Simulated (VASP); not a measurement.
# KNaH2 (alpha-NaFeO2 type (invented)) (R-3m) in VASP: notebook, part 2 of 2

VASP 6.6.1. The steps go on from the part before.

**3. Single point, PBEsol**

This run uses another cell than the first one, of 16.60 Å³/atom, 1.044 times its volume.

The input, INCAR:

```
ALGO     = Normal         # electronic algorithm
EDIFF    = 1E-6           # SCF threshold, eV
ENCUT    = 520            # plane-wave cutoff, eV
GGA      = PS             # functional
ISIF     = 2              # what is computed and relaxed
ISMEAR   = 0              # smearing method
LASPH    = True           # aspherical terms in the spheres
LCHARG   = True           # write CHGCAR
LELF     = True           # ELF
LREAL    = False          # projectors in reciprocal space
LVHAR    = True         
LWAVE    = False          # write WAVECAR
NBANDS   = 17             # bands
NELM     = 100            # most SCF steps
PREC     = Accurate       # precision mode
SIGMA    = 0.01           # smearing width, eV
```

The input, KPOINTS:

```
k-points
0
Gamma
  9 9 9
```

The input, POSCAR:

```
KNaH2
1.0
    1.7927926389      1.0350694783      5.9654095966
   -1.7927926389      1.0350694783      5.9654095966
    0.0000000000     -2.0701384597      5.9654096828
Na K H
1 1 2
Direct
    1.0000000000      0.0000000000      0.0000000000
    0.5000000000      0.5000000000      0.5000000000
    0.2602646054      0.2602646054      0.2602646054
    0.7397353946      0.7397353946      0.7397353946
```

Potentials or basis: VASP PAW PBE potentials, release 64 (Na_pv, K_sv, H).

Command:

```sh
$ cat potpaw_PBE.64/Na_pv/POTCAR potpaw_PBE.64/K_sv/POTCAR potpaw_PBE.64/H/POTCAR > POTCAR
$ mpirun -np 1 vasp_std > vasp.out
```

It took 1.9 min on 1 thread of Intel Xeon 6975P-C (Granite Rapids), shared host; peak memory 0.37 GiB.

It converged, with:

* Free energy: -9.7697 eV
* Pressure: 1.2 GPa
* Largest force: 0.003 eV/Å
* Band gap on the k mesh: 3.31 eV, indirect (least direct gap 3.58 eV)

Forces on the atoms (eV/Å):
```
Na   0.000  0.000  0.000
K    0.000  0.000  0.000
H    0.000  0.000  0.003
H    0.000  0.000 -0.003
```

Levels at points of the mesh, in eV from the valence-band top:
```
           k point  band 6  band 7  band 8  band 9  band 10  band 11  band 12  band 13
(0.00, 0.00, 0.00)  -12.23  -12.23   -2.99   -0.31     3.31     7.82     7.82     9.46
```

Caveat: the PAW data sets were made with another functional, which shifts forces and pressure a little. PBEsol gaps usually lie below the measured ones, often by a third to a half.

**4. Single point, PBEsol (volume scaled by 1.06, then relaxed in part)**

The input, INCAR:

```
SYSTEM = KNaH2
  PREC = Accurate
  ENCUT = 520
  EDIFF = 1E-6
  ISMEAR = 0
  SIGMA = 0.02
  LREAL = .FALSE.
  LASPH = .TRUE.
  NELM = 100
  ALGO = Normal
  ISIF = 2
  LWAVE = .FALSE.
  LCHARG = .FALSE.
  GGA = PS
  NBANDS = 17
```

The input, KPOINTS:

```
regular mesh
0
G
  9 9 9
  0 0 0
```

The input, POSCAR:

```
KNaH2
1.0
    1.8693959174      1.0792964079      6.1869388137
   -1.8693959174      1.0792964079      6.1869388137
    0.0000000000     -2.1585923005      6.1869389036
Na K H
1 1 2
Direct
    1.0000000000      0.0000000000      0.0000000000
    0.5000000000      0.5000000000      0.5000000000
    0.2591427406      0.2591427406      0.2591427406
    0.7408572594      0.7408572594      0.7408572594
```

Potentials or basis: VASP PAW PBE potentials, release 64 (Na_pv, K_sv, H).

Command:

```sh
$ cat potpaw_PBE.64/Na_pv/POTCAR potpaw_PBE.64/K_sv/POTCAR potpaw_PBE.64/H/POTCAR > POTCAR
$ mpirun -np 1 vasp_std > vasp.out
```

OUTCAR:

```text
SYSTEM = KNaH2
   PREC = Accurate
   ENCUT = 520
   EDIFF = 1E-6
   ISMEAR = 0
   LREAL = .FALSE.
   LASPH = .TRUE.
   NELM = 100
   ISIF = 2
   GGA = PS

 ion  position               nearest neighbor table
   1  0.000  0.000  0.000-
   2  0.500  0.500  0.500-
   3  0.259  0.259  0.259-
   4  0.741  0.741  0.741-

  LATTYP: Found a trigonal (rhomboedric) cell.
 ALAT       =     6.5526890447
 COS(alpha) =     0.8372228437

  Lattice vectors:

[... 656 lines left out ...]
      5     -14.2485      2.00000
      6     -13.8940      2.00000
[... 9 lines left out ...]
     16       8.1628      0.00000
     17       8.1935      0.00000

 [... further k-points ...]
[... 5 lines left out ...]
  --------------------------------------------------------------------------------------
  -------------------------------------------------------------------------------------
  Total       -0.4456361     -0.4456361     -0.4527585      0.0000000     -0.0000000      0.0000000
  in kB       -9.5328311     -9.5328311     -9.6851897      0.0000000     -0.0000000      0.0000000
  external PRESSURE =      -9.5836173 kB  Pullay stress =       0.0000000 kB

 VOLUME and BASIS-vectors are now :
 -----------------------------------------------------------------------------
  energy-cutoff  :      520.00
  volume of cell :       74.90
      direct lattice vectors                 reciprocal lattice vectors
     1.869395917  1.079296408  6.186938814     0.267466081  0.154421615  0.053876936
    -1.869395917  1.079296408  6.186938814    -0.267466081  0.154421615  0.053876936
     0.000000000 -2.158592301  6.186938904     0.000000000 -0.308843226  0.053876949

 POSITION                                       TOTAL-FORCE (eV/Angst)
 -----------------------------------------------------------------------------------
      0.00000      0.00000      0.00000         0.000000      0.000000      0.000000
      0.00000      0.00000      9.28041        -0.000000      0.000000      0.000000
      0.00000      0.00000      4.80990         0.000000      0.000000      0.002686
      0.00000      0.00000     13.75092         0.000000     -0.000000     -0.002686
 -----------------------------------------------------------------------------------
    total drift:                               -0.000000     -0.000000      0.000000

  FREE ENERGIE OF THE ION-ELECTRON SYSTEM (eV)
  ---------------------------------------------------
  free  energy   TOTEN  =        -9.7751857101 eV

  energy  without entropy=       -9.7751857101  energy(sigma->0) =       -9.77518571
```

stdout:

```text
POSCAR found type information on POSCAR NaK H
 POSCAR found :  3 types and       4 ions
 scaLAPACK will be used
 -----------------------------------------------------------------------------
|                                                                             |
|                                                                             |
|     You enforced a specific xc type in the INCAR file but a different       |
|     I HOPE YOU KNOW WHAT YOU ARE DOING!                                     |
|                                                                             |
 -----------------------------------------------------------------------------

 LDA part: xc-table for (Slater+PW92), standard interpolation
 POSCAR, INCAR and KPOINTS ok, starting setup
 FFT: planning ... GRIDC
 FFT: planning ... GRID_SOFT
 FFT: planning ... GRID
 WAVECAR not read
 entering main loop
```

It took 1.9 min on 1 thread of Intel Xeon 6975P-C (Granite Rapids), shared host; peak memory 0.4 GiB.

What came out:

* Free energy: -9.7752 eV
* Pressure: -1.0 GPa
* Band gap on the k mesh: 3.28 eV, indirect (least direct gap 3.53 eV)

Forces on the atoms (eV/Å):
```
Na   0.000  0.000  0.000
K    0.000  0.000  0.000
H    0.000  0.000  0.003
H    0.000  0.000 -0.003
```

Caveat: the cell differs from its parent crystal (volume scaled by 1.06, then relaxed in part); the PAW data sets were made with another functional, which shifts forces and pressure a little.

**5. Summary**

| cell | smearing | gap on the mesh (eV) | pressure (GPa) |
| --- | --- | --- | --- |
| a = 6.236 Å, angles 32.9°, 4 atoms | gaussian 0.02 eV | 3.31 | 2.3 |
| a = 6.314 Å, angles 33.0°, 4 atoms | gaussian 0.01 eV | 3.31 | 1.2 |
| a = 6.553 Å, angles 33.2°, 4 atoms | gaussian 0.02 eV | 3.28 | -1.0 |

Alike in all rows: task single point; level PBEsol; potentials or basis VASP PAW PBE potentials, release 64 (Na_pv, K_sv, H); no spin polarisation; k mesh 9 × 9 × 9; cutoff (eV) 520.

Caveats: the PAW data sets were made with another functional, which shifts forces and pressure a little.

Absolute energies hang on the potentials; compare differences alone.
